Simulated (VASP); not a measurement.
# NO on Al(100): which site?, part 2 of 3

Where does NO sit on Al(100), and how strongly does it bind?

VASP 6.6.1, plane waves and PAW; the level of theory is named at each step.

So far. Step 6 (The free molecule): Energy at zero smearing: -12.31764 eV. Step 7 (Relaxing the adsorbate, site ontop): The run ended after 43 ionic steps, 0.121 eV below its first step, once the forces on the free atoms met EDIFFG = -0.03.

## Step 8: Potential and states with the adsorbate, site ontop

A static run like the clean slab's shows how the vacuum level shifts, by charge transfer, by any dipole of the adsorbate and by the slab's own rearrangement.

Input file INCAR:

```
SYSTEM = Al16NO
PREC = Normal
ENCUT = 440
EDIFF = 1E-06
NELM = 120
ISMEAR = 1
SIGMA = 0.15
LREAL = Auto
ALGO = Fast
GGA = PE
NBANDS = 57
ISPIN = 2
MAGMOM = 0 0 0 0 0 0 0 0 0 0 0 0 0 0 0 0 0.6 0.6
LORBIT = 11
LWAVE = .FALSE.
LCHARG = .FALSE.
KPAR = 2
NCORE = 2
LASPH = .TRUE.
IDIPOL = 3
LDIPOL = .TRUE.
DIPOL = 0.5 0.5 0.528
LVHAR = .TRUE.
LVACPOTAV = .TRUE.
NEDOS = 1500
```

Input file POSCAR:

```
Al16NO
1.0
    5.7133105993      0.0000000000      0.0000000000
    0.0000000000      5.7133105993      0.0000000000
    0.0000000000      0.0000000000     21.0598810017
Al N O
16 1 1
Selective dynamics
Direct
    0.2500000000      0.2500000000      0.3561273700  F F F
    0.7500000000      0.2500000000      0.3561273700  F F F
    0.2500000000      0.7500000000      0.3561273700  F F F
    0.7500000000      0.7500000000      0.3561273700  F F F
    0.0000000000      0.0000000000      0.4520424600  F F F
    0.5000000000      0.0000000000      0.4520424600  F F F
    0.0000000000      0.5000000000      0.4520424600  F F F
    0.5000000000      0.5000000000      0.4520424600  F F F
    0.2517835252      0.2517835252      0.5451968555  T T T
    0.7482164748      0.2517835252      0.5451968555  T T T
    0.2517835252      0.7482164748      0.5451968555  T T T
    0.7482164748      0.7482164748      0.5451968555  T T T
    0.0000000000      0.0000000000      0.6415603068  T T T
    0.5000000000      0.0000000000      0.6435156953  T T T
    0.0000000000      0.5000000000      0.6435156953  T T T
    0.5000000000      0.5000000000      0.6448715567  T T T
    0.0000000000      0.0000000000      0.7277283801  T T T
    0.0000000000      0.0000000000      0.7849071047  T T T
```

Input file KPOINTS:

```
Automatic mesh
0
Gamma
4 4 1
0 0 0
```

PAW data sets: Al, N and O (PBE family, release 64).

Run with:

```console
> mpirun -np 4 vasp_std
```

Elapsed: 2.3 min, on 4 MPI ranks of Intel Xeon Platinum 8259CL at 2.50GHz (Skylake/Cascade Lake), shared host; peak memory 1.4 GiB.

Numbers from this step:

- electronic cycles: 33
- Fermi energy: 0.5043 eV
- moment of the cell, from the last line of the log: 0.8364 μB
- dipole moment: 0, 0, 0.1585 e·Å
- vacuum levels: 5.621, 4.74 eV
- work functions of the upper and lower face: 5.117, 4.236 eV

Zero at the Fermi level. The planar average of the electrostatic potential by height:

height (Å), planar average of the electrostatic potential (eV) and a bar from the least value:
```
      0.0        5.1 ##############################
      0.5        4.8 ##############################
      1.0        4.2 #############################
      1.5        4.2 #############################
      2.0        4.2 #############################
      2.5        4.2 #############################
      3.0        4.2 #############################
      3.5        4.2 #############################
      4.0        4.2 #############################
      4.5        4.2 #############################
      5.0        4.1 #############################
      5.5        3.9 ############################
      6.0        3.1 ###########################
      6.5        0.5 #######################
      7.0       -7.1 ############
      7.5      -15.2 
      8.0       -7.5 ############
      8.5       -2.1 ###################
      9.0       -7.1 ############
      9.5      -15.2 
     10.0       -7.9 ###########
     10.5       -2.4 ###################
     11.0       -7.9 ###########
     11.5      -15.3 
     12.0       -7.1 ############
     12.5       -1.8 ####################
     13.0       -6.4 #############
     13.5      -15.1 
     14.0       -8.3 ##########
     14.5        0.1 #######################
     15.0        1.5 #########################
     15.5        1.8 #########################
     16.0        3.2 ###########################
     16.5        2.5 ##########################
     17.0        4.1 ############################
     17.5        5.0 ##############################
     18.0        5.1 ##############################
     18.5        5.1 ##############################
     19.0        5.1 ##############################
     19.5        5.1 ##############################
     20.0        5.1 ##############################
     20.5        5.1 ##############################
```

Density of states in the PAW spheres, an atom over height of the layer and energy from the Fermi level.

Ten even steps from '_' (0.001 states/eV) to '@' (0.557 states/eV), each cell a mean:
```
........::++++
::........%%@@
..__..__..##%%
::......::##@@
::::::....++%%
::::--::::**@@
......__..::==
..............
::....::::__::
......__..__::
..........__..
::....--::__..
--::::::--__..
......__..____
______________
__..__________
::----::::____
..::::....____
______________
::......::____
..........____
..______..____
```
Columns: height of the layer (Å) from 7.5 to 16.5 (not evenly spaced); rows upwards: energy from the Fermi level (eV) from -4.9 to 0.5.

Force by atom:

| atom | x (eV/Å) | y (eV/Å) | z (eV/Å) | size |
| --- | --- | --- | --- | --- |
| Al1 | -0.035 | -0.035 | -0.087 | 0.100 |
| Al2 | 0.035 | -0.035 | -0.087 | 0.100 |
| Al3 | -0.035 | 0.035 | -0.087 | 0.100 |
| Al4 | 0.035 | 0.035 | -0.087 | 0.100 |
| Al5 | 0.000 | 0.000 | 0.141 | 0.141 |
| Al6 | 0.000 | 0.000 | 0.073 | 0.073 |
| Al7 | 0.000 | 0.000 | 0.073 | 0.073 |
| Al8 | 0.000 | 0.000 | 0.141 | 0.141 |
| Al9 | -0.002 | -0.002 | -0.011 | 0.011 |
| Al10 | 0.002 | -0.002 | -0.011 | 0.011 |
| Al11 | -0.002 | 0.002 | -0.011 | 0.011 |
| Al12 | 0.002 | 0.002 | -0.011 | 0.011 |
| Al13 | 0.000 | 0.000 | -0.012 | 0.012 |
| Al14 | 0.000 | 0.000 | -0.007 | 0.007 |
| Al15 | 0.000 | 0.000 | -0.007 | 0.007 |
| Al16 | 0.000 | 0.000 | -0.002 | 0.002 |
| N17 | 0.000 | 0.000 | 0.005 | 0.005 |
| O18 | 0.000 | 0.000 | -0.014 | 0.014 |

The map of layer states is cut here 0.5 eV above the Fermi level, so it leaves out the states above that, and it starts at -5 eV, leaving out a taller peak below that would set the scale.

At the end the adsorbate's closest contact with the slab is N-Al at 1.81 Å, nearly straight above the slab's atom, and its lowest atom lies 1.74 Å above the highest atom of the slab.

The vacuum level lies 5.12 eV above the Fermi level at the upper face; the two faces differ by 0.88 eV, the step that the slab's dipole of 0.158 e·Å makes.

VASP counts the dipole in electrons times Å, so a positive number points the physical dipole along −c.

The program warns that it found no field-free vacuum at its default tolerance, so these levels carry more doubt.

On this mesh the fine structure of the density of states is sampling noise, and high empty states may be cut by the number of bands.

## Step 9: Relaxing the adsorbate, site hollow

INCAR: that of step 8 with these lines changed.

```diff
@@ -3,3 +3,3 @@
 ENCUT = 440
-EDIFF = 1E-06
+EDIFF = 1E-05
 NELM = 120
@@ -19,7 +19,10 @@
 LASPH = .TRUE.
+IBRION = 2
+NSW = 50
+ISIF = 2
+EDIFFG = -0.03
+POTIM = 0.4
+MAXMIX = 40
 IDIPOL = 3
 LDIPOL = .TRUE.
-DIPOL = 0.5 0.5 0.528
-LVHAR = .TRUE.
-LVACPOTAV = .TRUE.
-NEDOS = 1500
+DIPOL = 0.5 0.5 0.523
```

Input file POSCAR:

```
Al16NO
1.0
    5.7133105993      0.0000000000      0.0000000000
    0.0000000000      5.7133105993      0.0000000000
    0.0000000000      0.0000000000     21.0598810017
Al N O
16 1 1
Selective dynamics
Direct
    0.2500000000      0.2500000000      0.3561273700  F F F
    0.7500000000      0.2500000000      0.3561273700  F F F
    0.2500000000      0.7500000000      0.3561273700  F F F
    0.7500000000      0.7500000000      0.3561273700  F F F
    0.0000000000      0.0000000000      0.4520424600  F F F
    0.5000000000      0.0000000000      0.4520424600  F F F
    0.0000000000      0.5000000000      0.4520424600  F F F
    0.5000000000      0.5000000000      0.4520424600  F F F
    0.2500000000      0.2500000000      0.5437060800  T T T
    0.7500000000      0.2500000000      0.5437060800  T T T
    0.2500000000      0.7500000000      0.5437060800  T T T
    0.7500000000      0.7500000000      0.5437060800  T T T
    0.0000000000      0.0000000000      0.6418615400  T T T
    0.5000000000      0.0000000000      0.6418615400  T T T
    0.0000000000      0.5000000000      0.6418615400  T T T
    0.5000000000      0.5000000000      0.6418615400  T T T
    0.2500000000      0.2500000000      0.6964677300  T T T
    0.2500000000      0.2500000000      0.7515487700  T T T
```

KPOINTS is that of step 8.

Run with:

```console
> mpirun -np 4 vasp_std
```

Run time: 16 min. Hardware: 4 MPI ranks; peak memory 1.4 GiB.

Relaxation path (22 of 28):

| step | energy less that of the first step (eV) | largest force (eV/Å) |
| --- | --- | --- |
| 1 | 0.0000 | 7.1467 |
| 2 | 1.1948 | 4.8277 |
| 4 | -0.1098 | 3.3001 |
| 5 | -0.2935 | 0.1510 |
| 6 | -0.2937 | 0.1504 |
| 7 | -0.2973 | 0.1398 |
| 9 | -0.3115 | 0.1563 |
| 10 | -0.3116 | 0.5061 |
| 11 | -0.3127 | 0.2259 |
| 13 | -0.3167 | 0.0738 |
| 14 | -0.3159 | 0.2397 |
| 15 | -0.3172 | 0.0721 |
| 16 | -0.3172 | 0.0598 |
| 18 | -0.3177 | 0.1483 |
| 19 | -0.3178 | 0.1368 |
| 20 | -0.3181 | 0.1063 |
| 22 | -0.3184 | 0.0309 |
| 23 | -0.3184 | 0.0459 |
| 24 | -0.3184 | 0.0343 |
| 25 | -0.3185 | 0.0325 |
| 27 | -0.3185 | 0.0627 |
| 28 | -0.3186 | 0.0254 |

The atoms that moved most (Å):

| atom | dx | dy | dz | length |
| --- | --- | --- | --- | --- |
| O18 | 0.000 | 0.000 | 0.078 | 0.078 |
| Al13 | -0.008 | -0.008 | 0.064 | 0.065 |
| Al15 | -0.008 | 0.008 | 0.064 | 0.065 |
| Al14 | 0.008 | -0.008 | 0.064 | 0.065 |
| Al16 | 0.008 | 0.008 | 0.064 | 0.065 |
| Al10 | 0.000 | 0.000 | 0.059 | 0.059 |
| Al11 | 0.000 | 0.000 | 0.059 | 0.059 |
| N17 | 0.000 | 0.000 | -0.026 | 0.026 |

The relaxed structure:

```
Al N O
1.0
     5.71331    0.00000    0.00000
     0.00000    5.71331    0.00000
     0.00000    0.00000   21.05988
Al N O
16 1 1
Cartesian
  1.4283 1.4283 7.5000
  4.2850 1.4283 7.5000
  1.4283 4.2850 7.5000
  4.2850 4.2850 7.5000
  0.0000 0.0000 9.5200
  2.8567 0.0000 9.5200
  0.0000 2.8567 9.5200
  2.8567 2.8567 9.5200
  1.4283 1.4283 11.4644
  4.2850 1.4283 11.5091
  1.4283 4.2850 11.5091
  4.2850 4.2850 11.4399
  -0.0080 -0.0080 13.5816
  2.8646 -0.0080 13.5816
  -0.0080 2.8646 13.5816
  2.8646 2.8646 13.5816
  1.4283 1.4283 14.6411
  1.4283 1.4283 15.9056
```

The run ended after 28 ionic steps, 0.319 eV below its first step, once the forces on the free atoms met EDIFFG = -0.03.

## Step 10: Potential and states with the adsorbate, site hollow

Input file INCAR:

```
SYSTEM = Al16NO
PREC = Normal
ENCUT = 440
EDIFF = 1E-06
NELM = 120
ISMEAR = 1
SIGMA = 0.15
LREAL = Auto
ALGO = Fast
GGA = PE
NBANDS = 57
ISPIN = 2
MAGMOM = 0 0 0 0 0 0 0 0 0 0 0 0 0 0 0 0 0.6 0.6
LORBIT = 11
LWAVE = .FALSE.
LCHARG = .FALSE.
KPAR = 2
NCORE = 2
LASPH = .TRUE.
IDIPOL = 3
LDIPOL = .TRUE.
DIPOL = 0.5 0.5 0.525
LVHAR = .TRUE.
LVACPOTAV = .TRUE.
NEDOS = 1500
```

Input file POSCAR:

```
Al16NO
1.0
    5.7133105993      0.0000000000      0.0000000000
    0.0000000000      5.7133105993      0.0000000000
    0.0000000000      0.0000000000     21.0598810017
Al N O
16 1 1
Selective dynamics
Direct
    0.2500000000      0.2500000000      0.3561273700  F F F
    0.7500000000      0.2500000000      0.3561273700  F F F
    0.2500000000      0.7500000000      0.3561273700  F F F
    0.7500000000      0.7500000000      0.3561273700  F F F
    0.0000000000      0.0000000000      0.4520424600  F F F
    0.5000000000      0.0000000000      0.4520424600  F F F
    0.0000000000      0.5000000000      0.4520424600  F F F
    0.5000000000      0.5000000000      0.4520424600  F F F
    0.2500000000      0.2500000000      0.5443723415  T T T
    0.7500000000      0.2500000000      0.5464952205  T T T
    0.2500000000      0.7500000000      0.5464952205  T T T
    0.7500000000      0.7500000000      0.5432103601  T T T
    0.9986072075      0.9986072075      0.6449023818  T T T
    0.5013927925      0.9986072075      0.6449023818  T T T
    0.9986072075      0.5013927925      0.6449023818  T T T
    0.5013927925      0.5013927925      0.6449023818  T T T
    0.2500000000      0.2500000000      0.6952130302  T T T
    0.2500000000      0.2500000000      0.7552554496  T T T
```

KPOINTS is that of step 9.

Run with:

```console
> mpirun -np 4 vasp_std
```

The job ended after 2.2 min (4 MPI ranks; peak memory 1.4 GiB).

Zero at the Fermi level. Table of planar average of the electrostatic potential by height:

| height (Å) | planar average of the electrostatic potential (eV) |
| --- | --- |
| 0.0 | 5.51 |
| 0.5 | 4.89 |
| 1.0 | 4.34 |
| 1.5 | 4.34 |
| 2.0 | 4.34 |
| 2.5 | 4.34 |
| 3.0 | 4.34 |
| 3.5 | 4.34 |
| 4.0 | 4.33 |
| 4.5 | 4.32 |
| 5.0 | 4.25 |
| 5.5 | 4.01 |
| 6.0 | 3.18 |
| 6.5 | 0.595 |
| 7.0 | -6.98 |
| 7.5 | -15.1 |
| 8.0 | -7.33 |
| 8.5 | -1.98 |
| 9.0 | -6.98 |
| 9.5 | -15.1 |
| 10.0 | -7.85 |
| 10.5 | -2.28 |
| 11.0 | -7.82 |
| 11.5 | -15.1 |
| 12.0 | -6.89 |
| 12.5 | -1.53 |
| 13.0 | -5.71 |
| 13.5 | -15.0 |
| 14.0 | -9.42 |
| 14.5 | -2.31 |
| 15.0 | 1.07 |
| 15.5 | 2.70 |
| 16.0 | 2.90 |
| 16.5 | 4.86 |
| 17.0 | 5.42 |
| 17.5 | 5.49 |
| 18.0 | 5.51 |
| 18.5 | 5.51 |
| 19.0 | 5.51 |
| 19.5 | 5.51 |
| 20.0 | 5.51 |
| 20.5 | 5.51 |

The map of layer states is cut here 0.5 eV above the Fermi level, so it leaves out the states above that.

At the end the adsorbate's closest contact with the slab is N-Al at 2.29 Å, 2.03 Å to the side of the slab's atom, and its lowest atom lies 1.06 Å above the highest atom of the slab.

The vacuum level lies 5.51 eV above the Fermi level at the upper face; the two faces differ by 1.17 eV, the step that the slab's dipole of 0.210 e·Å makes.

VASP counts the dipole in electrons times Å, so a positive number points the physical dipole along −c.

The program found no field-free point at its default tolerance, but its printed level agrees with the flat part of the planar average.

On this mesh the fine structure of the density of states is sampling noise, and high empty states may be cut by the number of bands.

[end of part 2 of 3]

[Lines on the potential files, build, host, timing and source positions are cut from VASP's logs without a mark.]

[Logs are printed without paths, hosts, clocks, repeated set-up lines and the standing remarks that a program may print on its own settings, such as how far it seeks lower states.]

[Hosts, paths, dates, database ids (printed as entryN), source tags and the programs' standing remarks are cut or masked in the printed files.]

[Runs that stopped without an error message from VASP are left out.]

[In band tables of VASP the shares of atoms and orbitals are scaled to a sum of 1 inside the atoms' spheres.]
